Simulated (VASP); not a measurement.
Computed with PBE GGA, VASP's PBE PAW potentials (set 64) (plane waves; VASP).

The input files of a VASP run:

**INCAR**
```
# general
SYSTEM  = KBr
PREC    = Accurate
ENCUT   = 480
LREAL   = .False.
LASPH   = .True.

# electronic loop
EDIFF   = 1E-7
NELM    = 100
ALGO    = Normal
LMAXMIX = 4

# smearing
ISMEAR  = 0
SIGMA   = 0.05

# functional
GGA     = PE

# ions
ISIF    = 2

# output
LWAVE   = .False.
LCHARG  = .False.
```

POSCAR:
```
KBr
1
    0.0000000000     3.4008988142     3.3506392258
    3.4008988142     0.0000000000     3.3506392258
    3.4008988142     3.4008988142     0.0000000000
K Br
1 1
Direct
  0.0000000000   0.0000000000   0.0000000000
  0.5000000000   0.5000000000   0.5000000000
```

### KPOINTS
```
K-points
0
Gamma
6 6 6
0 0 0
```

POTCAR, in this order: K_sv Br (PBE.64 set). Program: vasp_std.

The resulting files:

**OUTCAR**
```
 ion  position               nearest neighbor table
   1  0.000  0.000  0.000-
   2  0.500  0.500  0.500-
  LATTYP: Found a body centered tetragonal cell.
 ALAT       =     4.8095972273
 C/A-ratio  =     1.3933138545
 Subroutine PRICEL returns:
 Original cell was already a primitive cell.
 Subroutine GETGRP returns: Found 16 space group operations
The static configuration has the point symmetry D_4h.
The dynamic configuration has the point symmetry D_4h.
 Subroutine INISYM returns: Found 16 space group operations
 Subroutine IBZKPT returns following result:
 Found     30 irreducible k-points:

 Following reciprocal coordinates:
            Coordinates               Weight
  0.000000  0.000000  0.000000      1.000000
  0.166667 -0.000000  0.000000      8.000000
  0.333333 -0.000000  0.000000      8.000000
  0.500000  0.000000  0.000000      4.000000
  0.166667  0.166667  0.000000      2.000000
  0.333333  0.166667  0.000000      8.000000
  0.500000  0.166667  0.000000      8.000000
 -0.333333  0.166667  0.000000      8.000000
...
```

### OSZICAR
```
       N       E                     dE             d eps       ncg     rms          rms(c)
DAV:   1     0.991216034269E+02    0.99122E+02   -0.65741E+03   720   0.108E+03
DAV:   2     0.425585314689E+00   -0.98696E+02   -0.90048E+02   880   0.252E+02
DAV:   3    -0.615344020841E+01   -0.65790E+01   -0.65384E+01   920   0.608E+01
DAV:   4    -0.641191540120E+01   -0.25848E+00   -0.25818E+00  1304   0.107E+01
DAV:   5    -0.641312845473E+01   -0.12131E-02   -0.12130E-02   932   0.784E-01    0.278E+00
DAV:   6    -0.622332285942E+01    0.18981E+00   -0.30693E-01   876   0.280E+00    0.201E+00
DAV:   7    -0.620917923649E+01    0.14144E-01   -0.14283E-01   904   0.216E+00    0.976E-01
DAV:   8    -0.621958067619E+01   -0.10401E-01   -0.17424E-02   992   0.107E+00    0.130E-01
DAV:   9    -0.622028153956E+01   -0.70086E-03   -0.89011E-04   924   0.201E-01    0.842E-02
DAV:  10    -0.622077295669E+01   -0.49142E-03   -0.56408E-04   828   0.172E-01    0.165E-02
DAV:  11    -0.622077741392E+01   -0.44572E-05   -0.21366E-05  1012   0.293E-02    0.498E-03
DAV:  12    -0.622078063472E+01   -0.32208E-05   -0.39090E-06   856   0.169E-02    0.453E-03
DAV:  13    -0.622078096740E+01   -0.33268E-06   -0.69256E-07   948   0.476E-03    0.736E-04
DAV:  14    -0.622078103221E+01   -0.64803E-07   -0.17460E-07   852   0.322E-03
   1 F= -.62207810E+01 E0= -.62207810E+01  d E =-.430738E-19
```

**OUTCAR**
```
------------------------ aborting loop because EDIFF is reached ----------------------------------------
  FORCE on cell =-STRESS in cart. coord.  units (eV):
  Direction    XX          YY          ZZ          XY          YZ          ZX
  --------------------------------------------------------------------------------------
  Total       -0.2115076     -0.2115076     -0.0495229      0.0000000     -0.0000000     -0.0000000
  in kB       -4.3721143     -4.3721143     -1.0236972      0.0000000     -0.0000000     -0.0000000
  external PRESSURE =      -3.2559752 kB  Pullay stress =       0.0000000 kB
  volume of cell :       77.51
      direct lattice vectors                 reciprocal lattice vectors
     0.000000000  3.400898814  3.350639226    -0.147019958  0.147019958  0.149225257
     3.400898814  0.000000000  3.350639226     0.147019958 -0.147019958  0.149225257
     3.400898814  3.400898814  0.000000000     0.147019958  0.147019958 -0.149225257
  FREE ENERGIE OF THE ION-ELECTRON SYSTEM (eV)
  ---------------------------------------------------
  free  energy   TOTEN  =        -6.2207810322 eV

  energy  without entropy=       -6.2207810322  energy(sigma->0) =       -6.22078103
```
(Selected blocks of OUTCAR.)

The compound is KBr in the rock salt structure. This cell was strained or had an atom moved on purpose.
